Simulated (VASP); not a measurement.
**How U changes free-standing triangular Ru monolayer, spacing 3.288 A**

Aim: follow the moments and the gap of free-standing triangular Ru monolayer, spacing 3.288 A as U grows.

Program: VASP 6.6.1. Level of theory: r2SCAN, spin-polarised from a ferromagnetic start; plane waves and PAW (Ru), in the first sound run; inputs show where later runs differ. Results are calculated unless marked as measured.

This is a report of a sequence of runs, with most program output left out.

## Step 1: Set-up

The cell holds 2 atoms: 2 Ru. Its edges and angles: a = 6.576 Å, b = 3.288 Å, c = 14.000 Å, α = 90.0°, β = 90.0°, γ = 120.0°. It derives from Ru (free-standing triangular Ru monolayer, spacing 3.288 A), repeated 2×1×1. model lattice. Vacuum lies along c.

Coordinates:

```xyz
2
Lattice="6.5760 0.0000 0.0000 -1.6440 2.8475 0.0000 0.0000 0.0000 14.0000" Properties=species:S:1:pos:R:3
Ru    0.0000    0.0000    7.0000
Ru    3.2880    0.0000    7.0000
```

## Step 2: Series over U, start order fm, U 0

U penalises partly filled orbitals; repeating the run over U shows how far moments and gap depend on it.

INCAR reads:

```
SYSTEM = Ru
PREC = Normal
ENCUT = 350
EDIFF = 1E-06
NELM = 150
ISMEAR = 0
SIGMA = 0.1
LREAL = .FALSE.
ALGO = Normal
METAGGA = R2SCAN
LASPH = .TRUE.
NBANDS = 17
ISPIN = 2
MAGMOM = 1 1
LMAXMIX = 4
LORBIT = 11
LWAVE = .FALSE.
LCHARG = .FALSE.
KPAR = 2
AMIX = 0.2
BMIX = 1E-04
AMIX_MAG = 0.8
BMIX_MAG = 1E-04
NEDOS = 1200
```

POSCAR reads:

```
Ru
1.0
    6.5760000000      0.0000000000      0.0000000000
   -1.6440000000      2.8474920000      0.0000000000
    0.0000000000      0.0000000000     14.0000000000
Ru
2
Direct
    0.0000000000      0.0000000000      0.5000000000
    0.5000000000      0.0000000000      0.5000000000
```

KPOINTS reads:

```
Automatic mesh
0
Gamma
8 8 1
0 0 0
```

PAW data sets: Ru (PBE family, release 64).

Command:

```bash
$ mpirun -np 2 vasp_std
```

Run time: 2.5 min. Hardware: 2 MPI ranks of Intel Xeon 6975P-C (Granite Rapids), shared host; peak memory 0.52 GiB; 4.8 min of CPU time.

SCAN-type functionals tend to overstate the moments of itinerant magnets. The PAW data sets were made with PBE, which is usual practice but a small mismatch for other functionals.

This step gave:

* electronic cycles: 53
* electrons: 16
* free energy (TOTEN): -42.52 eV
* energy at zero smearing: -42.51 eV
* Fermi energy: -2.536 eV
* moment of the cell, from the last line of the log: 5.930 μB
* metallic: yes

Spin moment in the PAW sphere by atom:

```csv
atom,spin moment in the PAW sphere (μB)
Ru1,2.88
Ru2,2.88
```

Energy at zero smearing: -42.50670 eV.

## Step 3: Series over U, start order AFM, U 0

This step: r2SCAN, spin-polarised from an antiferromagnetic start; plane waves and PAW (Ru) (VASP 6.6.1).

Edit INCAR of step 2 so:

```diff
@@ -13,3 +13,3 @@
 ISPIN = 2
-MAGMOM = 1 1
+MAGMOM = 1 -1
 LMAXMIX = 4
```

POSCAR is that of step 2.

KPOINTS is that of step 2.

Command:

```bash
$ mpirun -np 2 vasp_std
```

Elapsed: 66 s, on 2 MPI ranks; peak memory 0.5 GiB.

Numbers from this step:

- electronic cycles: 23
- free energy (TOTEN): -42.31 eV
- energy at zero smearing: -42.30 eV
- Fermi energy: -2.555 eV

Spin moment in the PAW sphere by atom:

```csv
atom,spin moment in the PAW sphere (μB)
Ru1,2.73
Ru2,-2.73
```

Energy at zero smearing: -42.30120 eV.

## Step 4: Series over U, start order fm, U 3

This step: r2SCAN, DFT+U (Ru d 3 eV), spin-polarised from a ferromagnetic start; plane waves and PAW (Ru) (VASP 6.6.1).

Edit INCAR of step 3 so:

```diff
@@ -13,3 +13,9 @@
 ISPIN = 2
-MAGMOM = 1 -1
+MAGMOM = 1 1
+LDAU = .TRUE.
+LDAUTYPE = 2
+LDAUL = 2
+LDAUU = 3
+LDAUJ = 0
+LDAUPRINT = 1
 LMAXMIX = 4
```

POSCAR is that of step 3.

KPOINTS is that of step 3.

Command:

```bash
$ mpirun -np 2 vasp_std
```

The job ended after 83 s (2 MPI ranks; peak memory 0.51 GiB).

A U on the itinerant d states of such a compound is hard to justify; it moves the bands at the Fermi level and favours large moments.

Energy at zero smearing: -38.39569 eV.

## Step 5: Series over U, start order AFM, U 3

This step: r2SCAN, DFT+U (Ru d 3 eV), spin-polarised from an antiferromagnetic start; plane waves and PAW (Ru) (VASP 6.6.1).

Edit INCAR of step 4 so:

```diff
@@ -13,3 +13,3 @@
 ISPIN = 2
-MAGMOM = 1 1
+MAGMOM = 1 -1
 LDAU = .TRUE.
```

POSCAR is that of step 4.

KPOINTS is that of step 4.

Command:

```bash
$ mpirun -np 2 vasp_std
```

The job ended after 6.7 min (2 MPI ranks; peak memory 0.53 GiB).

The electronic loop did not meet EDIFF within NELM cycles, so this run is left out of the comparison.

## Step 6: Series over U, start order fm, U 4

This step: r2SCAN, DFT+U (Ru d 4 eV), spin-polarised from a ferromagnetic start; plane waves and PAW (Ru) (VASP 6.6.1).

Edit INCAR of step 5 so:

```diff
@@ -13,3 +13,3 @@
 ISPIN = 2
-MAGMOM = 1 -1
+MAGMOM = 1 1
 LDAU = .TRUE.
@@ -17,3 +17,3 @@
 LDAUL = 2
-LDAUU = 3
+LDAUU = 4
 LDAUJ = 0
```

POSCAR is that of step 5.

KPOINTS is that of step 5.

Command:

```bash
$ mpirun -np 2 vasp_std
```

Elapsed: 2.6 min, on 2 MPI ranks; peak memory 0.53 GiB; 5 min of CPU time.

Energy at zero smearing: -37.36262 eV.

## Step 7: Series over U, start order AFM, U 4

This step: r2SCAN, DFT+U (Ru d 4 eV), spin-polarised from an antiferromagnetic start; plane waves and PAW (Ru) (VASP 6.6.1).

Edit INCAR of step 6 so:

```diff
@@ -13,3 +13,3 @@
 ISPIN = 2
-MAGMOM = 1 1
+MAGMOM = 1 -1
 LDAU = .TRUE.
```

POSCAR is that of step 6.

KPOINTS is that of step 6.

Command:

```bash
$ mpirun -np 2 vasp_std
```

The job ended after 7 min (2 MPI ranks; peak memory 0.53 GiB).

The electronic loop did not meet EDIFF within NELM cycles, so this run is left out of the comparison.

## Step 8: Series over U, start order fm, U 6

This step: r2SCAN, DFT+U (Ru d 6 eV), spin-polarised from a ferromagnetic start; plane waves and PAW (Ru) (VASP 6.6.1).

Edit INCAR of step 7 so:

```diff
@@ -13,3 +13,3 @@
 ISPIN = 2
-MAGMOM = 1 -1
+MAGMOM = 1 1
 LDAU = .TRUE.
@@ -17,3 +17,3 @@
 LDAUL = 2
-LDAUU = 4
+LDAUU = 6
 LDAUJ = 0
```

POSCAR is that of step 7.

KPOINTS is that of step 7.

Command:

```bash
$ mpirun -np 2 vasp_std
```

Elapsed: 1.8 min, on 2 MPI ranks; peak memory 0.52 GiB; 3.6 min of CPU time.

Energy at zero smearing: -36.28924 eV.

## Step 9: Series over U, start order AFM, U 6

This step: r2SCAN, DFT+U (Ru d 6 eV), spin-polarised from an antiferromagnetic start; plane waves and PAW (Ru) (VASP 6.6.1).

Edit INCAR of step 8 so:

```diff
@@ -13,3 +13,3 @@
 ISPIN = 2
-MAGMOM = 1 1
+MAGMOM = 1 -1
 LDAU = .TRUE.
```

POSCAR is that of step 8.

KPOINTS is that of step 8.

Command:

```bash
$ mpirun -np 2 vasp_std
```

Wall time 6.4 min (2 MPI ranks); peak memory 0.55 GiB.

The electronic loop did not meet EDIFF within NELM cycles, so this run is left out of the comparison.

## Step 10: Series over U, start order fm, U 6 (run 2)

This step: r2SCAN, DFT+U (Ru d 6 eV), spin-polarised from a ferromagnetic start; plane waves and PAW (Ru) (VASP 6.6.1).

Edit INCAR of step 9 so:

```diff
@@ -13,8 +13,8 @@
 ISPIN = 2
-MAGMOM = 1 -1
+MAGMOM = 1 1
 LDAU = .TRUE.
-LDAUTYPE = 2
+LDAUTYPE = 1
 LDAUL = 2
 LDAUU = 6
-LDAUJ = 0
+LDAUJ = 0.9
 LDAUPRINT = 1
```

POSCAR is that of step 9.

KPOINTS is that of step 9.

Command:

```bash
$ mpirun -np 2 vasp_std
```

Elapsed: 6.6 min, on 2 MPI ranks; peak memory 0.53 GiB.

The electronic loop did not meet EDIFF within NELM cycles, so this run is left out of the comparison.

## Step 11: Series over U, start order AFM, U 6 (run 2)

This step: r2SCAN, DFT+U (Ru d 6 eV), spin-polarised from an antiferromagnetic start; plane waves and PAW (Ru) (VASP 6.6.1).

Edit INCAR of step 10 so:

```diff
@@ -13,3 +13,3 @@
 ISPIN = 2
-MAGMOM = 1 1
+MAGMOM = 1 -1
 LDAU = .TRUE.
```

POSCAR is that of step 10.

KPOINTS is that of step 10.

Command:

```bash
$ mpirun -np 2 vasp_std
```

Elapsed: 6.7 min, on 2 MPI ranks; peak memory 0.53 GiB.

The electronic loop did not meet EDIFF within NELM cycles, so this run is left out of the comparison.

## Step 12: Summary

This step: DFT+U series, r2SCAN; plane waves and PAW (VASP 6.6.1).

Derived from the runs above.

Energies at different U are not comparable. U series, by row:

```csv
U (eV),J (eV),LDAUTYPE,start,energy (eV/atom),mean moment (μB),gap on the mesh (eV),pressure (GPa)
0,0,-,fm,-21.25,2.882,0,-4.264
0,0,-,afm,-21.15,2.728,0,-3.825
3,0,2,fm,-19.2,3.144,0,-3.955
4,0,2,fm,-18.68,3.226,0,-2.542
6,0,2,fm,-18.14,3.041,0,-1.763
```

## Step 13: Outcome

```yaml
u_0_ev_j_0_ev_fm_start: mean size of the moments 2.88 μB
u_0_ev_j_0_ev_afm_start: mean size of the moments 2.73 μB
u_3_ev_j_0_ev_fm_start: mean size of the moments 3.14 μB
u_4_ev_j_0_ev_fm_start: mean size of the moments 3.23 μB
u_6_ev_j_0_ev_fm_start: mean size of the moments 3.04 μB
```

In words: For the ferromagnetic start without J, from U = 0 to 6 eV the mean moment goes from 2.88 to 3.04 μB, the cell stays metallic. A jump between neighbouring rows can also mean that the runs ended in different spin or orbital states. U acts inside the PAW spheres, so the same number means something else in a code with other projectors.

[Lines on the potential files, build, host, timing and source positions are cut from VASP's logs without a mark.]

[Logs are printed without paths, hosts, clocks, repeated set-up lines and the standing remarks that a program may print on its own settings, such as how far it seeks lower states.]

[Hosts, paths, dates, database ids (printed as entryN), source tags and the programs' standing remarks are cut or masked in the printed files.]

[Runs that stopped without an error message from VASP are left out.]

[In band tables of VASP the shares of atoms and orbitals are scaled to a sum of 1 inside the atoms' spheres.]
